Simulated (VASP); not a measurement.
All values below come from PBE GGA, VASP's PBE PAW potentials (set 64) (plane waves; VASP).

The input files of a VASP run:

KPOINTS:
```
Automatic mesh
0
Gamma
8 8 1
0 0 0
```

POSCAR:
```
Rh(210) slab
1
    4.6904837605     0.0000000000     0.0000000000
    3.1269888377     3.4960802843     0.0000000000
    0.0000000000     0.0000000000    25.3938216909
Rh
12
Direct
  0.3507480226   0.3507480226   0.3194668006
  0.6494983914   0.6494983914   0.3497038295
  0.9529380588   0.9529380588   0.3789878817
  0.2475797612   0.2475797612   0.4161233017
  0.5464493958   0.5464493958   0.4498510988
  0.8490692811   0.8490692811   0.4828592984
  0.1509307189   0.1509307189   0.5171407016
  0.4535506042   0.4535506042   0.5501489012
  0.7524202388   0.7524202388   0.5838766983
  0.0470619412   0.0470619412   0.6210121183
  0.3505016086   0.3505016086   0.6502961705
  0.6492519774   0.6492519774   0.6805331994
```

### INCAR
```
! general
SYSTEM  = Rh(210) slab
PREC    = Normal
ENCUT   = 400   ! plane-wave cut-off (eV)
LREAL   = .False.   ! projection in real space or not
LASPH   = .True.

! electronic loop
EDIFF   = 1E-6   ! SCF stop (eV)
NELM    = 100   ! most electronic steps
NELMIN  = 4
ALGO    = Normal
LMAXMIX = 4   ! l cut-off of mixed one-centre charges

! smearing
ISMEAR  = 1
SIGMA   = 0.1   ! width (eV)

! functional
GGA     = PE   ! PBE

! output
LWAVE   = .False.
LCHARG  = .False.
LORBIT  = 11   ! lm-projected
LVHAR   = .True.

! other
LDIPOL  = .True.
IDIPOL  = 3
DIPOL   = 0.5 0.5 0.5
```

POTCAR, in this order: Rh_pv (PBE.64 set). Program: vasp_std. Read from the step before: WAVECAR.

What VASP printed:

### OSZICAR
```
       N       E                     dE             d eps       ncg     rms          rms(c)
DAV:   1    -0.819352829351E+02   -0.81935E+02   -0.18672E-02  5080   0.930E-01    0.998E-01
DAV:   2    -0.824206259659E+02   -0.48534E+00   -0.11797E+00  5156   0.672E+00    0.794E+00
DAV:   3    -0.819300521867E+02    0.49057E+00   -0.95738E-01  5240   0.480E+00    0.823E-01
DAV:   4    -0.819251764950E+02    0.48757E-02   -0.25643E-02  4716   0.114E+00    0.111E-01
DAV:   5    -0.819253232650E+02   -0.14677E-03   -0.14204E-03  4708   0.229E-01    0.900E-02
DAV:   6    -0.819252555842E+02    0.67681E-04   -0.24471E-04  4828   0.143E-01    0.237E-02
DAV:   7    -0.819252623325E+02   -0.67483E-05   -0.31916E-05  4740   0.428E-02    0.237E-02
DAV:   8    -0.819252595783E+02    0.27542E-05   -0.14549E-05  4256   0.348E-02    0.146E-02
DAV:   9    -0.819252617477E+02   -0.21694E-05   -0.54258E-06  3624   0.189E-02    0.109E-02
DAV:  10    -0.819252623999E+02   -0.65219E-06   -0.13669E-06  2720   0.942E-03
   1 F= -.81925262E+02 E0= -.81927008E+02  d E =0.523717E-02
```

### OUTCAR
```
------------------------ aborting loop because EDIFF is reached ----------------------------------------
  FORCE on cell =-STRESS in cart. coord.  units (eV):
  Direction    XX          YY          ZZ          XY          YZ          ZX
  --------------------------------------------------------------------------------------
  Total       -6.8492781     -6.1962073     -3.4967897     -0.3650773     -0.0457520     -0.1023033
  in kB      -26.3528919    -23.8401741    -13.4540489     -1.4046507     -0.1760328     -0.3936165
  external PRESSURE =     -21.2157050 kB  Pullay stress =       0.0000000 kB
  volume of cell :      416.42
      direct lattice vectors                 reciprocal lattice vectors
     4.690483761  0.000000000  0.000000000     0.213197625 -0.190689727  0.000000000
     3.126988838  3.496080284  0.000000000     0.000000000  0.286034621  0.000000000
     0.000000000  0.000000000 25.393821691     0.000000000  0.000000000  0.039379657
 POSITION                                       TOTAL-FORCE (eV/Angst)
 -----------------------------------------------------------------------------------
      2.74196      1.22624      8.11248        -0.048275     -0.021589      0.049811
      5.07744      2.27070      8.88032         0.109961      0.049176      0.112121
      7.44957      3.33155      9.62395        -0.075156     -0.033611      0.104115
      1.93545      0.86556     10.56696         0.038511      0.017223      0.010817
      4.27185      1.91043     11.42344        -0.003778     -0.001689      0.028024
      6.63758      2.96841     12.26164         0.029491      0.013189     -0.043800
      1.17990      0.52767     13.13218        -0.029491     -0.013189      0.043800
      3.54562      1.58565     13.97038         0.003778      0.001689     -0.028024
      5.88202      2.63052     14.82686        -0.038511     -0.017223     -0.010817
      0.36791      0.16453     15.76987         0.075156      0.033611     -0.104115
      2.74004      1.22538     16.51350        -0.109961     -0.049176     -0.112121
      5.07551      2.26984     17.28134         0.048275      0.021589     -0.049811
 -----------------------------------------------------------------------------------
    total drift:                                0.000000      0.000000     -0.000000
  FREE ENERGIE OF THE ION-ELECTRON SYSTEM (eV)
  ---------------------------------------------------
  free  energy   TOTEN  =       -81.9252623999 eV

  energy  without entropy=      -81.9304995702  energy(sigma->0) =      -81.92700812

 total charge

# of ion       s       p       d       tot
------------------------------------------
    1        0.369   6.135   7.175  13.679
    2        0.395   6.227   7.071  13.692
    3        0.405   6.269   7.060  13.733
    4        0.404   6.290   7.052  13.747
    5        0.402   6.285   7.057  13.744
    6        0.402   6.284   7.059  13.745
    7        0.402   6.284   7.059  13.745
    8        0.402   6.285   7.057  13.744
    9        0.404   6.290   7.052  13.747
   10        0.405   6.269   7.060  13.733
   11        0.395   6.227   7.071  13.692
   12        0.369   6.135   7.175  13.679
--------------------------------------------------
tot          4.753  74.977  84.949 164.679
```
(Selected blocks of OUTCAR.)

File OUTCAR:
```
 val. band max:        1.8985395060   @ k =   0.5000   0.5000   0.0000

 cond. band min:       1.9145509168   @ k =  -0.2500   0.1250   0.0000


 Fermi energy:         1.9136359846

 k-point     1 :       0.0000    0.0000    0.0000
  band No.  band energies     occupation
      1     -45.0257      2.00000
      2     -44.9490      2.00000
      3     -44.9132      2.00000
      4     -44.8882      2.00000
      5     -44.8697      2.00000
      6     -44.8667      2.00000
      7     -44.8501      2.00000
      8     -44.8173      2.00000
      9     -44.8117      2.00000
     10     -44.7941      2.00000
     11     -44.7602      2.00000
     12     -44.6952      2.00000
     13     -44.6764      2.00000
     14     -44.6751      2.00000
     15     -44.6547      2.00000
     16     -44.6427      2.00000
     17     -44.6427      2.00000
     18     -44.6129      2.00000
     19     -44.5935      2.00000
     20     -44.5587      2.00000
     21     -44.4985      2.00000
     22     -44.4968      2.00000
     23     -44.4771      2.00000
     24     -44.4433      2.00000
     25     -44.3883      2.00000
     26     -44.3818      2.00000
     27     -44.3679      2.00000
     28     -44.3653      2.00000
     29     -44.2459      2.00000
     30     -44.2366      2.00000
     31     -43.9911      2.00000
     32     -43.9911      2.00000
     33     -43.9524      2.00000
     34     -43.9520      2.00000
     35     -43.9042      2.00000
     36     -43.9038      2.00000
     37      -5.4704      2.00000
     38      -4.4373      2.00000
     39      -3.9128      2.00000
     40      -3.5727      2.00000
     41      -3.3266      2.00000
     42      -3.1230      2.00000
     43      -2.8914      2.00000
     44      -2.8411      2.00000
     45      -2.8230      2.00000
     46      -2.7153      2.00000
     47      -2.5600      2.00000
     48      -2.4018      2.00000
     49      -2.3490      2.00000
     50      -2.3158      2.00000
     51      -2.2154      2.00000
...
```

The run did not end as a converged relaxation.

The cell is a thin slab with vacuum, built from Rh (fcc): (210) face.
